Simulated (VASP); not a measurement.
# Adsorption sites of CO on Ag(111), part 3 of 8

Which site of Ag(111) does CO prefer, and what does it do to the work function?

VASP 6.6.1, plane waves and PAW; the level of theory is named at each step.

So far. Step 3 (The bulk reference, job self-consistent run, k-mesh …): The run ends at a pressure of 0.19 GPa. Step 4 (Surface relaxation): The run ended after 7 ionic steps, 0.007 eV below its first step, once the forces on the free atoms met EDIFFG = -0.03.

### Step 5. Vacuum level and density of states

Level of this step: PBE; plane waves and PAW (Ag) (VASP).

A static run writes the electrostatic potential without exchange and correlation (LVHAR), which is flat in the vacuum and gives the level to count from. The dipole correction cancels the field that unlike faces would set up across the vacuum.

The input, INCAR:

```
SYSTEM = Ag
PREC = Normal
ENCUT = 440
EDIFF = 1E-06
NELM = 120
ISMEAR = 1
SIGMA = 0.15
LREAL = .FALSE.
ALGO = Fast
GGA = PE
NBANDS = 81
LASPH = .TRUE.
LORBIT = 11
LWAVE = .FALSE.
LCHARG = .FALSE.
KPAR = 4
IDIPOL = 3
LDIPOL = .TRUE.
DIPOL = 0.5 0.5 0.499
LVHAR = .TRUE.
LVACPOTAV = .TRUE.
NEDOS = 1500
```

The input, POSCAR:

```
Ag
1.0
    5.8624623538      0.0000000000      0.0000000000
    2.9312311769      5.0770413271      0.0000000000
    0.0000000000      0.0000000000     19.7866804677
Ag
12
Selective dynamics
Direct
    0.1666666700      0.1666666700      0.3790428600  F F F
    0.6666666700      0.1666666700      0.3790428600  F F F
    0.1666666700      0.6666666700      0.3790428600  F F F
    0.6666666700      0.6666666700      0.3790428600  F F F
    0.8333333300      0.3333333300      0.4985400899  T T T
    0.3333333300      0.3333333300      0.4985400899  T T T
    0.8333333300      0.8333333300      0.4985400899  T T T
    0.3333333300      0.8333333300      0.4985400899  T T T
    0.0000000000      0.0000000000      0.6181427070  T T T
    0.5000000000      0.0000000000      0.6181427070  T T T
    0.0000000000      0.5000000000      0.6181427070  T T T
    0.5000000000      0.5000000000      0.6181427070  T T T
```

The input, KPOINTS:

```
Automatic mesh
0
Gamma
6 6 1
0 0 0
```

PAW data sets: Ag (PBE family, release 64).

Started as:

```sh
> mpirun -np 4 vasp_std
```

The log of the run:

```text
[... set-up lines as in an earlier step ...]
 entering main loop
       N       E                     dE             d eps       ncg     rms          rms(c)
DAV:   1     0.766565503104E+03    0.76657E+03   -0.54762E+04  1134   0.122E+03
DAV:   2    -0.103093602410E+01   -0.76760E+03   -0.72614E+03  1265   0.279E+02
DAV:   3    -0.316089802131E+02   -0.30578E+02   -0.29941E+02  1225   0.536E+01
DAV:   4    -0.320757319860E+02   -0.46675E+00   -0.46509E+00  1356   0.675E+00
DAV:   5    -0.320846585478E+02   -0.89266E-02   -0.89238E-02  1290   0.916E-01    0.142E+01
RMM:   6    -0.298172562863E+02    0.22674E+01   -0.81067E+00  1150   0.115E+01    0.937E+00
RMM:   7    -0.297625482282E+02    0.54708E-01   -0.60115E-01  1182   0.236E+00    0.530E+00
RMM:   8    -0.297442363015E+02    0.18312E-01   -0.58273E-02  1205   0.928E-01    0.465E-01
RMM:   9    -0.297422823112E+02    0.19540E-02   -0.11168E-02  1248   0.400E-01    0.104E-01
RMM:  10    -0.297421853551E+02    0.96956E-04   -0.15721E-03  1289   0.121E-01    0.976E-02
RMM:  11    -0.297419745482E+02    0.21081E-03   -0.30029E-04  1274   0.563E-02    0.722E-02
RMM:  12    -0.297417533874E+02    0.22116E-03   -0.61095E-04  1282   0.781E-02    0.409E-02
RMM:  13    -0.297417819238E+02   -0.28536E-04   -0.56979E-05  1247   0.282E-02    0.203E-02
RMM:  14    -0.297419481969E+02   -0.16627E-03   -0.13409E-04  1343   0.331E-02    0.149E-02
RMM:  15    -0.297419576288E+02   -0.94319E-05   -0.16509E-05  1232   0.109E-02    0.839E-03
RMM:  16    -0.297420347845E+02   -0.77156E-04   -0.14640E-05  1275   0.105E-02    0.512E-03
RMM:  17    -0.297420737545E+02   -0.38970E-04   -0.53659E-06   866   0.607E-03    0.305E-03
RMM:  18    -0.297421136782E+02   -0.39924E-04   -0.21741E-06   817   0.464E-03    0.290E-03
RMM:  19    -0.297421491025E+02   -0.35424E-04   -0.14408E-06   813   0.281E-03    0.667E-04
RMM:  20    -0.297421698669E+02   -0.20764E-04   -0.68002E-07   675   0.140E-03    0.541E-04
RMM:  21    -0.297421744083E+02   -0.45415E-05   -0.19088E-07   335   0.742E-04    0.249E-04
RMM:  22    -0.297421747664E+02   -0.35810E-06   -0.16539E-08   259   0.763E-04
 -----------------------------------------------------------------------------
|                                                                             |
|           W    W    AA    RRRRR   N    N  II  N    N   GGGG   !!!           |
|           W    W   A  A   R    R  NN   N  II  NN   N  G    G  !!!           |
|           W    W  A    A  R    R  N N  N  II  N N  N  G       !!!           |
|           W WW W  AAAAAA  RRRRR   N  N N  II  N  N N  G  GGG   !            |
|           WW  WW  A    A  R   R   N   NN  II  N   NN  G    G                |
|           W    W  A    A  R    R  N    N  II  N    N   GGGG   !!!           |
|                                                                             |
|     Did not find any points to average over, which means that no vacuum     |
|     field-free region was found. Please increase the size of  your cell     |
|     in the dimension of the dipole correction to obtain accurate            |
|     workfunction values.                                                    |
|                                                                             |
 -----------------------------------------------------------------------------

   1 F= -.29742175E+02 E0= -.29742191E+02  d E =0.482181E-04
```

It took 51 s on 4 MPI ranks of Intel Xeon 6975P-C (Granite Rapids), shared host; peak memory 1.6 GiB.

From OUTCAR (step 5):

```text
   NELECT =     132.0000    total number of electrons

 dipolmoment           0.000000      0.000000      0.000160 electrons x Angstroem

 E-fermi :   0.0016

 k-point     1 :       0.0000    0.0000    0.0000
  band No.  band energies     occupation
    ...
     59      -2.6654      2.00000
     60      -2.6416      2.00000
     61      -2.6416      2.00000
     62      -2.6416      2.00000
     63      -1.2549      2.00000
     64       0.4140     -0.00071
     65       0.4140     -0.00071
     66       0.4140     -0.00071
     67       0.5302     -0.00001
     68       1.2897     -0.00000
    ...

  Total       -2.2678458     -2.2678458     -0.1340857      0.0000000     -0.0000000      0.0000000
  in kB       -6.1696481     -6.1696481     -0.3647787      0.0000000     -0.0000000      0.0000000
  external PRESSURE =      -4.2346916 kB  Pullay stress =       0.0000000 kB

 POSITION                                       TOTAL-FORCE (eV/Angst)
 -----------------------------------------------------------------------------------
      1.46562      0.84617      7.50000         0.000000     -0.000000     -0.000393
      4.39685      0.84617      7.50000         0.000000      0.000000     -0.000393
      2.93123      3.38469      7.50000         0.000000     -0.000000     -0.000393
      5.86246      3.38469      7.50000         0.000000     -0.000000     -0.000393
      5.86246      1.69235      9.86445        -0.000000      0.000000      0.006569
      2.93123      1.69235      9.86445        -0.000000     -0.000000      0.006569
      7.32808      4.23087      9.86445        -0.000000      0.000000      0.006569
      4.39685      4.23087      9.86445         0.000000     -0.000000      0.006569
      0.00000      0.00000     12.23099        -0.000000      0.000000     -0.006176
      2.93123      0.00000     12.23099        -0.000000      0.000000     -0.006176
      1.46562      2.53852     12.23099        -0.000000      0.000000     -0.006176
      4.39685      2.53852     12.23099        -0.000000      0.000000     -0.006176
 -----------------------------------------------------------------------------------
    total drift:                                0.000000      0.000000      0.011356

  FREE ENERGIE OF THE ION-ELECTRON SYSTEM (eV)
  ---------------------------------------------------
  free  energy   TOTEN  =       -29.7421747664 eV

  energy  without entropy=      -29.7422229845  energy(sigma->0) =      -29.74219084

 vacuum level on the upper side and lower side of the slab         4.490         4.489

[... 6 parts as in an earlier step ...]

[... 11 further parts left out ...]
```

Numbers from this step:

- electronic cycles: 22
- Fermi energy: 0.0016 eV
- dipole moment: 0, 0, 1.60e-4 e·Å
- vacuum levels: 4.49, 4.489 eV
- work functions of the upper and lower face: 4.488, 4.487 eV

Zero at the Fermi level. Table of planar average of the electrostatic potential by height:

height (Å), planar average of the electrostatic potential (eV) and a bar from the least value:
```
      0.0        4.5 ##############################
      0.5        4.5 ##############################
      1.0        4.5 ##############################
      1.5        4.5 ##############################
      2.0        4.5 ##############################
      2.5        4.5 ##############################
      3.0        4.5 ##############################
      3.5        4.5 ##############################
      4.0        4.5 ##############################
      4.5        4.5 ##############################
      5.0        4.4 ##############################
      5.5        4.2 ##############################
      6.0        3.6 #############################
      6.5        1.1 #########################
      7.0      -10.1 ##########
      7.5      -17.2 
      8.0      -10.1 ##########
      8.5        0.4 ########################
      9.0       -1.6 ######################
      9.5      -13.5 #####
     10.0      -16.9 
     10.5       -6.8 ##############
     11.0        1.1 #########################
     11.5       -4.2 ##################
     12.0      -15.6 ##
     12.5      -15.0 ###
     13.0       -3.1 ###################
     13.5        2.8 ############################
     14.0        4.0 #############################
     14.5        4.4 ##############################
     15.0        4.5 ##############################
     15.5        4.5 ##############################
     16.0        4.5 ##############################
     16.5        4.5 ##############################
     17.0        4.5 ##############################
     17.5        4.5 ##############################
     18.0        4.5 ##############################
     18.5        4.5 ##############################
     19.0        4.5 ##############################
     19.5        4.5 ##############################
```

Density of states in the PAW spheres, an atom over height of the layer and energy from the Fermi level.

Ten even steps from '_' (0.00 states/eV) to '@' (4.46 states/eV), each cell a mean:
```
______
______
______
______
______
______
______
______
======
##%%##
@@++@@
##--##
######
******
--==--
==%%==
..--..
______
______
______
______
______
```
Columns: height of the layer (Å) from 7.5 to 12.2; rows upwards: energy from the Fermi level (eV) from -7.9 to 0.5.

The map of layer states is cut here 0.5 eV above the Fermi level, so it leaves out the states above that.

The vacuum level lies 4.49 eV above the Fermi level at the upper face; both faces agree, as the slab has next to no dipole.

The program found no field-free point at its default tolerance, but its printed level agrees with the flat part of the planar average.

On this mesh the fine structure of the density of states is sampling noise, and high empty states may be cut by the number of bands.

### Step 6. The free molecule

This step: PBE; plane waves and PAW (C, O) (VASP 6.6.1).

System of this step: CO. The cell holds 2 atoms: 1 C and 1 O. Cell: a = 11.000 Å, b = 11.500 Å, c = 14.000 Å, α = 90.0°, β = 90.0°, γ = 90.0°. Vacuum lies along a, b and c.

The adsorption energy needs the molecule on its own, relaxed in a large box with the same cutoff and functional.

The input, INCAR:

```
SYSTEM = CO
PREC = Normal
ENCUT = 440
EDIFF = 1E-05
NELM = 120
ISMEAR = 0
SIGMA = 0.01
LREAL = .FALSE.
ALGO = Normal
GGA = PE
NBANDS = 12
LORBIT = 11
LWAVE = .FALSE.
LCHARG = .FALSE.
NCORE = 4
IBRION = 2
NSW = 30
ISIF = 2
EDIFFG = -0.03
POTIM = 0.4
MAXMIX = 40
ISYM = 0
```

The input, POSCAR:

```
CO
1.0
   11.0000000000      0.0000000000      0.0000000000
    0.0000000000     11.5000000000      0.0000000000
    0.0000000000      0.0000000000     14.0000000000
C O
1 1
Direct
    0.5000000000      0.5000000000      0.4589285700
    0.5000000000      0.5000000000      0.5410714300
```

The input, KPOINTS:

```
Automatic mesh
0
Gamma
1 1 1
0 0 0
```

Potentials, in the order of the species: C and O (PBE family, release 64).

Started as:

```sh
> mpirun -np 4 vasp_gam
```

The log of the run:

```text
[banner, memory and clock lines left out]
running    4 mpi-ranks, on    1 nodes
 distrk:  each k-point on    4 cores,    1 groups
 distr:  one band on    4 cores,    1 groups

 POSCAR found type information on POSCAR C O
 POSCAR found :  2 types and       2 ions
 LDA part: xc-table for (Slater+PW92), standard interpolation
 POSCAR, INCAR and KPOINTS ok, starting setup
 FFT: planning ... GRIDC
 FFT: planning ... GRID_SOFT
 FFT: planning ... GRID
 WAVECAR not read
 entering main loop
       N       E                     dE             d eps       ncg     rms          rms(c)
DAV:   1     0.996028843414E+02    0.99603E+02   -0.17593E+03    32   0.339E+02
DAV:   2     0.205978281887E+02   -0.79005E+02   -0.77165E+02    44   0.717E+01
DAV:   3    -0.119334945159E+02   -0.32531E+02   -0.32455E+02    28   0.684E+01
DAV:   4    -0.155599360549E+02   -0.36264E+01   -0.36257E+01    40   0.289E+01
DAV:   5    -0.155736678353E+02   -0.13732E-01   -0.13732E-01    32   0.154E+00    0.688E+00
DAV:   6    -0.149387833832E+02    0.63488E+00   -0.37300E+00    28   0.103E+01    0.372E+00
DAV:   7    -0.148099695853E+02    0.12881E+00   -0.74392E-01    32   0.409E+00    0.192E+00
DAV:   8    -0.147756411876E+02    0.34328E-01   -0.15220E-01    24   0.238E+00    0.486E-01
DAV:   9    -0.147752423515E+02    0.39884E-03   -0.68576E-03    24   0.509E-01    0.119E-01
DAV:  10    -0.147759723373E+02   -0.72999E-03   -0.13336E-03    24   0.215E-01    0.357E-02
DAV:  11    -0.147774513377E+02   -0.14790E-02   -0.35861E-04    24   0.830E-02    0.165E-02
DAV:  12    -0.147781662353E+02   -0.71490E-03   -0.92163E-05    32   0.397E-02    0.995E-03
DAV:  13    -0.147790686998E+02   -0.90246E-03   -0.16385E-04    32   0.438E-02    0.564E-03
DAV:  14    -0.147794234510E+02   -0.35475E-03   -0.21792E-05    32   0.186E-02    0.334E-03
DAV:  15    -0.147796630029E+02   -0.23955E-03   -0.16995E-05    24   0.155E-02    0.241E-03
DAV:  16    -0.147797370869E+02   -0.74084E-04   -0.38423E-06    24   0.838E-03    0.144E-03
DAV:  17    -0.147797616229E+02   -0.24536E-04   -0.73244E-07    32   0.387E-03    0.997E-04
DAV:  18    -0.147797708304E+02   -0.92075E-05   -0.22829E-07    32   0.231E-03
   1 F= -.14779771E+02 E0= -.14779771E+02  d E =-.147798E+02
 curvature:   0.00 expect dE= 0.000E+00 dE for cont linesearch  0.000E+00
 trial: gam= 0.00000 g(F)=  0.394E-01 g(S)=  0.000E+00 ort = 0.000E+00 (trialstep = 0.100E+01)
 search vector abs. value=  0.394E-01
 bond charge predicted
       N       E                     dE             d eps       ncg     rms          rms(c)
DAV:   1    -0.146421975422E+02    0.13756E+00   -0.80749E+00    24   0.228E+01    0.137E+00
DAV:   2    -0.146296569654E+02    0.12541E-01   -0.18217E-01    24   0.311E+00    0.575E-01
DAV:   3    -0.146239551873E+02    0.57018E-02   -0.21682E-02    32   0.972E-01    0.318E-01
DAV:   4    -0.146290002855E+02   -0.50451E-02   -0.34621E-03    32   0.422E-01    0.762E-02
DAV:   5    -0.146291874762E+02   -0.18719E-03   -0.32383E-04    24   0.105E-01    0.328E-02
DAV:   6    -0.146293082386E+02   -0.12076E-03   -0.67583E-05    24   0.585E-02    0.945E-03
DAV:   7    -0.146294885813E+02   -0.18034E-03   -0.19410E-05    32   0.253E-02    0.369E-03
DAV:   8    -0.146296262233E+02   -0.13764E-03   -0.15528E-05    32   0.164E-02    0.517E-03
DAV:   9    -0.146296891822E+02   -0.62959E-04   -0.56638E-06    24   0.106E-02    0.189E-03
DAV:  10    -0.146297286003E+02   -0.39418E-04   -0.23339E-06    24   0.719E-03    0.204E-03
DAV:  11    -0.146297445194E+02   -0.15919E-04   -0.87885E-07    32   0.490E-03    0.101E-03
DAV:  12    -0.146297500962E+02   -0.55768E-05   -0.18395E-07    24   0.236E-03
   2 F= -.14629750E+02 E0= -.14629750E+02  d E =0.150021E+00
 trial-energy change:    0.150021  1 .order    0.162976   -0.039448    0.365401
 step:   0.1173(harm=  0.0974)  dis= 0.00324  next Energy=   -14.782106 (dE=-0.234E-02)
 bond charge predicted
       N       E                     dE             d eps       ncg     rms          rms(c)
DAV:   1    -0.147954317109E+02   -0.16569E+00   -0.63541E+00    24   0.201E+01    0.116E+00
DAV:   2    -0.147811611365E+02    0.14271E-01   -0.16021E-01    32   0.304E+00    0.102E-01
DAV:   3    -0.147820047687E+02   -0.84363E-03   -0.23745E-03    24   0.345E-01    0.389E-02
DAV:   4    -0.147820738945E+02   -0.69126E-04   -0.47303E-05    24   0.463E-02    0.259E-02
DAV:   5    -0.147820838355E+02   -0.99410E-05   -0.91269E-06    24   0.192E-02
   3 F= -.14782084E+02 E0= -.14782084E+02  d E =-.231301E-02
 curvature:  -0.05 expect dE=-0.896E-10 dE for cont linesearch -0.850E-10
 trial: gam= 0.00000 g(F)=  0.184E-08 g(S)=  0.000E+00 ort =-0.830E-05 (trialstep = 0.823E+00)
 search vector abs. value=  0.194E-08
 reached required accuracy - stopping structural energy minimisation
```

Run time: 7.4 s. Hardware: 4 MPI ranks; peak memory 0.89 GiB; 28 s of CPU time.

From OUTCAR (step 6):

```text
   k-points           NKPTS =      1   k-points in BZ     NKDIM =      1   number of bands    NBANDS=     12

   ENCUT  =  440.0 eV  32.34 Ry    5.69 a.u.  18.81 19.67 23.94*2*pi/ulx,y,z

   NELECT =      10.0000    total number of electrons

 E-fermi :  -8.9290

 k-point     1 :       0.0000    0.0000    0.0000
  band No.  band energies     occupation
      1     -29.1953      2.00000
      2     -13.9851      2.00000
      3     -11.6847      2.00000
      4     -11.6842      2.00000
      5      -8.9877      2.00000
      6      -2.0975      0.00000
      7      -2.0974      0.00000
      8      -0.1917      0.00000
      9       0.5266      0.00000
     10       0.6098      0.00000
    ...

  Total       -0.2339510     -0.2445501     -0.2161100      0.0000112      0.0000101      0.0000058
  in kB       -0.2116494     -0.2212380     -0.1955091      0.0000102      0.0000091      0.0000053
  external PRESSURE =      -0.2094655 kB  Pullay stress =       0.0000000 kB

 POSITION                                       TOTAL-FORCE (eV/Angst)
 -----------------------------------------------------------------------------------
      5.50000      5.75000      6.42824         0.000031      0.000017     -0.000150
      5.50000      5.75000      7.57176        -0.000031     -0.000017      0.000150
 -----------------------------------------------------------------------------------
    total drift:                               -0.000065     -0.000086      0.008226

  FREE ENERGIE OF THE ION-ELECTRON SYSTEM (eV)
  ---------------------------------------------------
  free  energy   TOTEN  =       -14.7820838355 eV

  energy  without entropy=      -14.7820838355  energy(sigma->0) =      -14.78208384

[... 1 part as in an earlier step ...]

[... 7 further parts left out ...]
```

CONTCAR:

```
CO
   1.00000000000000
    11.0000000000000000    0.0000000000000000    0.0000000000000000
     0.0000000000000000   11.5000000000000000    0.0000000000000000
     0.0000000000000000    0.0000000000000000   14.0000000000000000
  C               O
     1     1
Direct
     0.5000000008574351    0.5000000033225160    0.4591597848927971
     0.4999999991425649    0.4999999966774840    0.5408402151072028
```

Step by step:

| step | energy less that of the first step (eV) | largest force (eV/Å) |
| --- | --- | --- |
| 1 | 0.0000 | 0.7149 |
| 2 | 0.1500 | 6.6219 |
| 3 | -0.0023 | 0.0002 |

Numbers from this step:

* electronic cycles: 35
* electrons: 10
* free energy (TOTEN): -14.78 eV
* gap between the highest filled and lowest empty level: 6.890 eV

The run ended after 3 ionic steps, 0.002 eV below its first step, once the forces on the free atoms met EDIFFG = -0.03.

Energy at zero smearing: -14.78208 eV.

[end of part 3 of 8]

[Lines on the potential files, build, host, timing and source positions are cut from VASP's logs without a mark.]

[Logs are printed without paths, hosts, clocks, repeated set-up lines and the standing remarks that a program may print on its own settings, such as how far it seeks lower states.]

[Hosts, paths, dates, database ids (printed as entryN), source tags and the programs' standing remarks are cut or masked in the printed files.]

[Runs that stopped without an error message from VASP are left out.]

[In band tables of VASP the shares of atoms and orbitals are scaled to a sum of 1 inside the atoms' spheres.]
